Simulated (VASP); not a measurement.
VASP runs on MnAs (NiAs type) share one base input (PBE GGA, plane waves, VASP's PBE PAW potentials (set 64)) and change the settings named in each case.

**KPOINTS**
```
Automatic mesh
0
Gamma
9 9 5
0 0 0
```

**INCAR**
```
SYSTEM = MnAs
PREC = Accurate
ENCUT = 400
EDIFF = 1E-6
NELM = 100
ALGO = Normal
LREAL = .FALSE.
LASPH = .TRUE.
ISMEAR = 1
SIGMA = 0.1
GGA = PE
LMAXMIX = 4
ISPIN = 2
MAGMOM = 3.6 3.6 0.0 0.0
LORBIT = 10
LWAVE = .FALSE.
LCHARG = .FALSE.
ISIF = 2
```

### POSCAR
```
MnAs
1.0
  1.9072440000  -3.1406900000   0.0000000000
  1.9072440000   3.1406900000   0.0000000000
  0.0000000000   0.0000000000   5.7573900000
Mn As
2 2
Cartesian
  0.0000000000   0.0000000000   2.8786950000
  0.0000000000   0.0000000000   0.0000000000
  1.9072440000   1.0468987605   1.4393475000
  2.0086864939  -1.0468987605   4.3180425000
```

POTCAR, in this order: Mn_pv As (PBE.64 set). Program: vasp_std.

| change | E(σ→0) (eV/atom) | pressure (GPa) | largest force (eV/Å) | moment (μB) | −TS (eV) |
|---|---|---|---|---|---|
| base run | -7.0329 | -4.69 | 0.573 | 6.34 | 0.0010 |
| ISMEAR = 0, SIGMA = 0.05 | -7.0330 | -4.69 | 0.572 | 6.34 | -0.0030 |
| ISMEAR = -1, SIGMA = 0.2 | (withheld) | (withheld) | (withheld) | (withheld) | (withheld) |
| ISMEAR = -1, SIGMA = 0.01 | -7.0330 | -4.69 | 0.571 | 6.34 | -0.0008 |
| ISMEAR = -1, SIGMA = 0.3 | -7.0253 | -5.67 | 0.539 | 5.94 | -0.8972 |
| ISMEAR = 2, SIGMA = 0.05 | -7.0330 | -4.64 | 0.571 | 6.34 | 0.0001 |
| ISMEAR = -5, SIGMA removed | -7.0351 | -4.64 | 0.578 | 6.38 | 0.0000 |
| ISMEAR = -4, SIGMA removed | -7.0208 | -4.64 | 0.572 | 6.36 | 0.0000 |

Q: Some entries are withheld; supply them.

A: 
- ISMEAR = -1, SIGMA = 0.2, E(σ→0) (eV/atom): -7.0317
- ISMEAR = -1, SIGMA = 0.2, pressure (GPa): -5.07
- ISMEAR = -1, SIGMA = 0.2, largest force (eV/Å): 0.557
- ISMEAR = -1, SIGMA = 0.2, moment (μB): 6.20
- ISMEAR = -1, SIGMA = 0.2, −TS (eV): -0.3672

The moments were started parallel, and other spin orders were not tried in this run.

Left out are runs that ran out of time, are held back, or changed the cell or the kind of run, fixed moments of cells without a moment, rows past the twelfth, gaps on odd meshes, pressures of charged cells and columns that move by less than the noise.

The compound is MnAs in the NiAs type structure. The cell was not relaxed at this level, it is distorted from the ideal structure.
